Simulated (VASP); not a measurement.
A convergence study with VASP on Al (fcc): a few settings are varied, all else stays as given below, so the limit is that of these other settings. The cell's lengths are 1 % over those of the tabulated start, so it is off equilibrium.

```xyz
1
Lattice="0.0000 2.0452 2.0452 2.0452 0.0000 2.0452 2.0452 2.0452 0.0000" Properties=species:S:1:pos:R:3 pbc="T T T"
Al     0.0000     0.0000     0.0000
```

Level of theory: LDA (Ceperley-Alder, Perdew-Zunger), VASP's LDA PAW potentials (set 64) (plane waves; VASP). The last row used: 550 eV cut-off, 13×13×13 Γ-centred mesh, first-order Methfessel-Paxton smearing of 0.10 eV, potentials Al.

| setting | E (eV/atom) | pressure (GPa) | electronic steps |
|---|---|---|---|
| ALGO = Normal, EDIFF = 1E-2 | -4.1637 | -5.61 | 8 |
| ALGO = Normal, EDIFF = 1E-3 | -4.1637 | -5.59 | 8 |
| ALGO = Normal, EDIFF = 1E-4 | -4.1637 | -5.60 | 8 |
| ALGO = Normal, EDIFF = 1E-5 | -4.1637 | -5.59 | 9 |
| ALGO = Normal, EDIFF = 1E-6 | -4.1637 | -5.59 | 9 |
| ALGO = Normal, EDIFF = 1E-7 | -4.1637 | -5.59 | 10 |
| ALGO = Normal, EDIFF = 1E-8 | -4.1637 | -5.59 | 11 |
| ALGO = Normal, EDIFF = 1E-9 | -4.1637 | -5.59 | 11 |
| ALGO = Fast, EDIFF = 1E-2 | -4.1637 | -5.61 | 8 |
| ALGO = Fast, EDIFF = 1E-3 | -4.1637 | -5.60 | 8 |
| ALGO = Fast, EDIFF = 1E-4 | -4.1637 | -5.60 | 8 |
| ALGO = Fast, EDIFF = 1E-5 | -4.1637 | -5.58 | 9 |
| ALGO = Fast, EDIFF = 1E-6 | -4.1637 | -5.59 | 10 |
| ALGO = Fast, EDIFF = 1E-7 | -4.1637 | -5.59 | 12 |
| ALGO = Fast, EDIFF = 1E-8 | -4.1637 | -5.59 | 13 |
| ALGO = Fast, EDIFF = 1E-9 | -4.1637 | -5.59 | 15 |
| ALGO = All, EDIFF = 1E-2 | -4.1636 | -5.60 | 7 |
| ALGO = All, EDIFF = 1E-3 | -4.1637 | -5.60 | 8 |
| ALGO = All, EDIFF = 1E-4 | -4.1637 | -5.59 | 9 |
| ALGO = All, EDIFF = 1E-5 | -4.1637 | -5.59 | 10 |
| ALGO = All, EDIFF = 1E-6 | -4.1637 | -5.59 | 10 |
| ALGO = All, EDIFF = 1E-7 | -4.1637 | -5.59 | 11 |
| ALGO = All, EDIFF = 1E-8 | -4.1637 | -5.59 | 12 |
| ALGO = All, EDIFF = 1E-9 | -4.1637 | -5.59 | 13 |

Left out are rungs that failed or repeat a setting and relaxations that didn't move; long series are thinned to 24 rows.

The compound is Al in the fcc structure. The cell was not relaxed at this level.
